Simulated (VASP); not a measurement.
Computed with r2SCAN meta-GGA, VASP's PBE PAW potentials (set 64) (plane waves; VASP).

VASP input:

**INCAR**
```
SYSTEM=FeCo
PREC=Accurate; ENCUT=400; LREAL=.FALSE.
LASPH=.TRUE.
EDIFF=1E-6; NELM=100; ALGO=Normal
LMAXMIX=4; LMIXTAU=.TRUE.
ISMEAR=1; SIGMA=0.1
METAGGA=R2SCAN
ISPIN=2
IBRION=2; NSW=60; ISIF=3
EDIFFG=-0.01
LWAVE=.FALSE.; LCHARG=.FALSE.; LORBIT=10
```

**POSCAR**
```
FeCo
1
    2.8390300000     0.0000000000     0.0000000000
    0.0000000000     2.8390300000     0.0000000000
    0.0000000000     0.0000000000     2.8390300000
Fe Co
1 1
Direct
  0.0000000000   0.0000000000   0.0000000000
  0.5000000000   0.5000000000   0.5000000000
```

**KPOINTS**
```
Automatic
0
G
  12 12 12
```

POTCAR, in this order: Fe Co (PBE.64 set). Program: vasp_std. The INCAR's line for the spin-polarised start is left out here.

The run wrote:

File OSZICAR:
```
       N       E                     dE             d eps       ncg     rms          rms(c)
DAV:   1     0.633035505302E+02    0.63304E+02   -0.70113E+03  4880   0.133E+03
DAV:   2    -0.292276906811E+02   -0.92531E+02   -0.86484E+02  4716   0.258E+02
DAV:   3    -0.315050612946E+02   -0.22774E+01   -0.22484E+01  5238   0.587E+01
DAV:   4    -0.315324602286E+02   -0.27399E-01   -0.27394E-01  6290   0.505E+00
DAV:   5    -0.315329080535E+02   -0.44782E-03   -0.44782E-03  5504   0.571E-01    0.171E+01
DAV:   6    -0.282168467968E+02    0.33161E+01   -0.26366E+01  5286   0.106E+02    0.142E+01
DAV:   7    -0.287640411951E+02   -0.54719E+00   -0.88801E+00  5748   0.849E+01    0.149E+01
DAV:   8    -0.280107633025E+02    0.75328E+00   -0.40111E+00  6036   0.512E+01    0.527E+00
DAV:   9    -0.280209530319E+02   -0.10190E-01   -0.26808E-01  5976   0.898E+00    0.260E+00
DAV:  10    -0.280167436964E+02    0.42093E-02   -0.75230E-02  5528   0.645E+00    0.870E-01
DAV:  11    -0.280209112459E+02   -0.41675E-02   -0.14299E-02  6660   0.209E+00    0.363E-01
DAV:  12    -0.280209272087E+02   -0.15963E-04   -0.14486E-03  5654   0.793E-01    0.148E-01
DAV:  13    -0.280208984721E+02    0.28737E-04   -0.46706E-04  5860   0.381E-01    0.630E-02
DAV:  14    -0.280209354132E+02   -0.36941E-04   -0.58301E-05  6020   0.151E-01    0.225E-02
DAV:  15    -0.280209396444E+02   -0.42312E-05   -0.15922E-05  6050   0.926E-02    0.696E-03
DAV:  16    -0.280209388710E+02    0.77340E-06   -0.34540E-06  3464   0.397E-02
   1 F= -.28020939E+02 E0= -.28020919E+02  d E =-.280209E+02  mag=     4.7955
       N       E                     dE             d eps       ncg     rms          rms(c)
DAV:   1    -0.280439840617E+02   -0.23044E-01   -0.35833E-01  4704   0.111E+01    0.140E+00
DAV:   2    -0.280496813664E+02   -0.56973E-02   -0.29331E-01  4966   0.136E+01    0.254E+00
DAV:   3    -0.280249796616E+02    0.24702E-01   -0.21494E-01  5240   0.139E+01    0.124E+00
DAV:   4    -0.280213761913E+02    0.36035E-02   -0.15823E-02  6206   0.343E+00    0.350E-01
DAV:   5    -0.280212373340E+02    0.13886E-03   -0.92252E-04  4910   0.385E-01    0.111E-01
DAV:   6    -0.280210821731E+02    0.15516E-03   -0.22003E-04  5650   0.177E-01    0.425E-02
DAV:   7    -0.280210850471E+02   -0.28740E-05   -0.33017E-05  5752   0.110E-01    0.222E-02
DAV:   8    -0.280210843767E+02    0.67042E-06   -0.26767E-06  3934   0.256E-02
   2 F= -.28021084E+02 E0= -.28021067E+02  d E =-.145506E-03  mag=     4.7784
       N       E                     dE             d eps       ncg     rms          rms(c)
DAV:   1    -0.280258432636E+02   -0.47582E-02   -0.68130E-02  4704   0.488E+00    0.609E-01
DAV:   2    -0.280271053493E+02   -0.12621E-02   -0.56662E-02  5024   0.602E+00    0.115E+00
DAV:   3    -0.280222185607E+02    0.48868E-02   -0.43415E-02  5252   0.596E+00    0.539E-01
DAV:   4    -0.280215459329E+02    0.67263E-03   -0.26895E-03  6076   0.142E+00    0.154E-01
DAV:   5    -0.280215051846E+02    0.40748E-04   -0.17817E-04  5068   0.176E-01    0.517E-02
DAV:   6    -0.280214676970E+02    0.37488E-04   -0.51930E-05  5456   0.861E-02    0.201E-02
DAV:   7    -0.280214693810E+02   -0.16840E-05   -0.52661E-06  4572   0.471E-02    0.945E-03
DAV:   8    -0.280214704338E+02   -0.10529E-05   -0.51887E-07  2400   0.159E-02    0.345E-03
DAV:   9    -0.280214711574E+02   -0.72358E-06   -0.55148E-07  2358   0.117E-02
   3 F= -.28021471E+02 E0= -.28021455E+02  d E =-.532286E-03  mag=     4.7855
```

OUTCAR:
```
------------------------ aborting loop because EDIFF is reached ----------------------------------------
  FORCE on cell =-STRESS in cart. coord.  units (eV):
  Direction    XX          YY          ZZ          XY          YZ          ZX
  --------------------------------------------------------------------------------------
  Total        0.0082999      0.0082999      0.0082999      0.0000000     -0.0000000      0.0000000
  in kB        0.5848939      0.5848939      0.5848939      0.0000000     -0.0000000      0.0000000
  external PRESSURE =       0.5848939 kB  Pullay stress =       0.0000000 kB
  volume of cell :       22.74
      direct lattice vectors                 reciprocal lattice vectors
     2.832929854  0.000000000 -0.000000000     0.352991444 -0.000000000 -0.000000000
     0.000000000  2.832929854  0.000000000    -0.000000000  0.352991444 -0.000000000
     0.000000000  0.000000000  2.832929854     0.000000000 -0.000000000  0.352991444
 POSITION                                       TOTAL-FORCE (eV/Angst)
 -----------------------------------------------------------------------------------
      0.00000      0.00000      0.00000        -0.000000      0.000000      0.000000
      1.41646      1.41646      1.41646         0.000000     -0.000000      0.000000
 -----------------------------------------------------------------------------------
    total drift:                               -0.000000      0.000000      0.000000
  FREE ENERGIE OF THE ION-ELECTRON SYSTEM (eV)
  ---------------------------------------------------
  free  energy   TOTEN  =       -28.0214711574 eV

  energy  without entropy=      -28.0214232809  energy(sigma->0) =      -28.02145520

 total charge

# of ion       s       p       d       tot
------------------------------------------
    1        0.488   0.583   6.089   7.160
    2        0.510   0.567   7.218   8.294
--------------------------------------------------
tot          0.999   1.149  13.306  15.454

 magnetization (x)

# of ion       s       p       d       tot
------------------------------------------
    1        0.013  -0.071   3.081   3.023
    2       -0.009  -0.087   1.965   1.870
--------------------------------------------------
tot          0.004  -0.158   5.046   4.893

 reached required accuracy - stopping structural energy minimisation
```
(Selected blocks of OUTCAR.)

CONTCAR:
```
FeCo
   1.00000000000000
     2.8329298538774519    0.0000000000000000   -0.0000000000000000
     0.0000000000000000    2.8329298538774519    0.0000000000000000
     0.0000000000000000    0.0000000000000000    2.8329298538774519
  Fe              Co
     1     1
Direct
     0.0000000000000000    0.0000000000000000    0.0000000000000000
     0.5000000000000000    0.5000000000000000    0.5000000000000000
```

### OUTCAR
```
 val. band max:        8.3997713871   @ k =   0.5000   0.2500   0.1667

 cond. band min:       8.4519099480   @ k =   0.4167   0.1667   0.0833


 Fermi energy:         8.4231869794

 spin component 1

 k-point     1 :       0.0000    0.0000    0.0000
  band No.  band energies     occupation
      1      -1.1968      1.00000
      2       2.0427      1.00000
      3       2.0427      1.00000
      4       4.3784      1.00000
      5       4.3784      1.00000
      6       4.3784      1.00000
      7       5.4053      1.00000
      8       5.4053      1.00000
      9       6.6705      1.00000
     10       6.6705      1.00000
     11       6.6705      1.00000
     12      17.6866      0.00000
     13      17.6866      0.00000
     14      17.6867      0.00000

 k-point     2 :       0.0833    0.0000    0.0000
  band No.  band energies     occupation
      1      -1.0496      1.00000
      2       2.0991      1.00000
      3       2.1054      1.00000
      4       4.3770      1.00000
      5       4.3770      1.00000
      6       4.4138      1.00000
      7       5.3501      1.00000
      8       5.4272      1.00000
      9       6.5694      1.00000
     10       6.5694      1.00000
     11       6.6328      1.00000
     12      16.5655      0.00000
     13      17.9459      0.00000
     14      17.9459      0.00000

 k-point     3 :       0.1667    0.0000    0.0000
  band No.  band energies     occupation
      1      -0.6177      1.00000
      2       2.2648      1.00000
      3       2.2767      1.00000
      4       4.3772      1.00000
      5       4.3772      1.00000
      6       4.5171      1.00000
      7       5.1874      1.00000
      8       5.4919      1.00000
      9       6.3004      1.00000
     10       6.3004      1.00000
     11       6.5228      1.00000
     12      14.4028      0.00000
     13      18.6870      0.00000
     14      18.6870      0.00000

...
```

The run has a spin-polarised start and ends ferromagnetic. FeCo is a metal here: the "val. band max" and "cond. band min" are only the levels of the k-mesh next to the Fermi energy, and their distance isn't a band gap.

The structure comes from a computed database's FeCo entry (Pm-3m); how it stands against other phases isn't given here. This run relaxes it. Symmetry was kept, so distortions that lower it aren't found.
